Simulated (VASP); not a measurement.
VASP runs on HgPPd₅ (space group P4/mmm) share one base input (PBEsol GGA, plane waves, VASP's PBE PAW potentials (set 64)) and change the settings named in each case.

**KPOINTS**
```
Automatic mesh
0
G
5 5 3
```

### INCAR
```
ALGO = Normal
EDIFF = 1E-6
ENCUT = 300
GGA = PS
ISIF = 2
ISMEAR = 0
LASPH = .TRUE.
LCHARG = .FALSE.
LMAXMIX = 6
LREAL = .FALSE.
LWAVE = .FALSE.
NELM = 100
PREC = Accurate
SIGMA = 0.1
SYSTEM = HgPPd5
```

File POSCAR:
```
HgPPd5
7.1805390
  0.5595715029   0.0000000000   0.0000000000
  0.0000000000   0.5595715029   0.0000000000
  0.0000000000   0.0000000000   1.0000000000
Hg P Pd
1 1 5
Cart
  0.2797857515   0.2797857515   0.0000000000
  0.0000000000   0.0000000000   0.5000000000
  0.0000000000   0.2797857515   0.3028900000
  0.0000000000   0.2797857515   0.6971100000
  0.2797857515   0.0000000000   0.3028900000
  0.2797857515   0.0000000000   0.6971100000
  0.0000000000   0.0000000000   0.0000000000
```

POTCAR, in this order: Hg P Pd (PBE.64 set). Program: vasp_std.

```
change                                                                                                                                                                          E(σ→0) (eV/atom)  pressure (GPa)  largest force (eV/Å)  −TS (eV)
------------------------------------------------------------------------------------------------------------------------------------------------------------------------------  ----------------  --------------  --------------------  --------
base run                                                                                                                                                                                 -5.5309          -11.82                 0.123   -0.0077
GGA removed, POTCAR Hg P Pd (LDA.64 set)                                                                                                                                                 -5.9791          -15.74                 0.117   -0.0076
GGA_COMPAT = .FALSE., LNONCOLLINEAR = .TRUE., LSORBIT = .TRUE., MAGMOM = 0.0 0.0 0.0 0.0 0.0 0.0 0.0 0.0 0.0 0.0 0.0 0.0 0.0 0.0 0.0 0.0 0.0 0.0 0.0 0.0 0.0, program vasp_ncl           -5.6000          -11.95                 0.105   -0.0077
KPOINTS 7×7×4 Γ-centred mesh                                                                                                                                                             -5.5331          -11.92                 0.165   -0.0109
```
 Energies of different potentials or functionals have different zeros.  Unless said otherwise, spin-orbit coupling is left out, though it shifts the bands of the heavy elements here. At 300 eV the pressure can carry a Pulay error. The 5×5×3 mesh is too coarse for the forces: the denser mesh moves the largest force from 0.123 to 0.165 eV/Å, more than the change of functional or spin-orbit coupling does, and it moves the pressure about as much as spin-orbit coupling does. So these small differences in force and pressure aren't settled here.

Left out are runs that ran out of time, are held back, or changed the cell or the kind of run, fixed moments of cells without a moment, rows past the twelfth, gaps on odd meshes, pressures of charged cells and columns that move by less than the noise.

The structure comes from a computed database's HgPPd5 entry (P4/mmm); how it stands against other phases isn't given here. The cell was not relaxed at this level, forces remain on its atoms, its lattice was scaled by up to 2.5 %.
